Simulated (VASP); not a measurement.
VASP runs on ZnRuO$_{3}$ (space group P4mm) share one base input (LDA (Ceperley-Alder, Perdew-Zunger), plane waves, VASP's LDA PAW potentials (set 64)) and change the settings named in each case.

**INCAR**
```
ALGO  =  Normal
EDIFF  =  1E-6
ENCUT  =  400
ISIF  =  2
ISMEAR  =  -1
LASPH  =  .TRUE.
LCHARG  =  .FALSE.
LMAXMIX  =  4
LREAL  =  .FALSE.
LWAVE  =  .FALSE.
NELM  =  100
PREC  =  Accurate
SIGMA  =  0.136
SYSTEM  =  ZnRuO3
```

File POSCAR:
```
ZnRuO3
3.6950360
  0.9774362144   0.0000000000   0.0000000000
  0.0000000000   0.9774362144   0.0000000000
  0.0000000000   0.0000000000   1.0000000000
Ru Zn O
1 1 3
direct
  0.5000000000   0.5000000000   0.4517000000
  0.0000000000   0.0000000000   0.0000000000
  0.5000000000   0.5000000000   0.8973000000
  0.5000000000   0.0000000000   0.3785000000
  0.0000000000   0.5000000000   0.3785000000
```

File KPOINTS:
```
Automatic
0
G
7 7 7
0 0 0
```

POTCAR, in this order: Ru_pv Zn O (LDA.64 set). Program: vasp_std.

```tsv
change	E(σ→0) (eV/atom)	pressure (GPa)	largest force (eV/Å)	−TS (eV)
base run	-6.3423	39.09	7.829	-0.1974
GGA = PS, POTCAR Ru_pv Zn O (PBE.64 set)	-5.8136	45.21	7.925	-0.2001
GGA_COMPAT = .FALSE., LNONCOLLINEAR = .TRUE., LSORBIT = .TRUE., MAGMOM = 0.0 0.0 0.0 0.0 0.0 0.0 0.0 0.0 0.0 0.0 0.0 0.0 0.0 0.0 0.0, program vasp_ncl	-6.3703	39.22	7.826	-0.1968
KPOINTS 1×1×1 Γ-centred mesh	-4.2923	52.70	28.488	-0.4944
LDAU = .TRUE., LDAUJ = 0 0 0, LDAUL = 2 -1 -1, LDAUTYPE = 2, LDAUU = 8.0 0 0	-4.5810	36.84	6.717	-0.1695
```
 Energies of different potentials or functionals have different zeros.  At 400 eV the pressure can carry a Pulay error.

Left out are runs that ran out of time, are held back, or changed the cell or the kind of run, fixed moments of cells without a moment, rows past the twelfth, gaps on odd meshes, pressures of charged cells and columns that move by less than the noise.

The structure was generated: ZnRuO3 was put into an ordered model structure, which need not be its known phase. The cell was not relaxed at this level, forces remain on its atoms. All runs are non-magnetic: spin polarisation was off, and the spin–orbit run started from zero moments and kept them. Ruthenium oxides can be magnetic, above all with a U on Ru, so a magnetic state may lie lower.
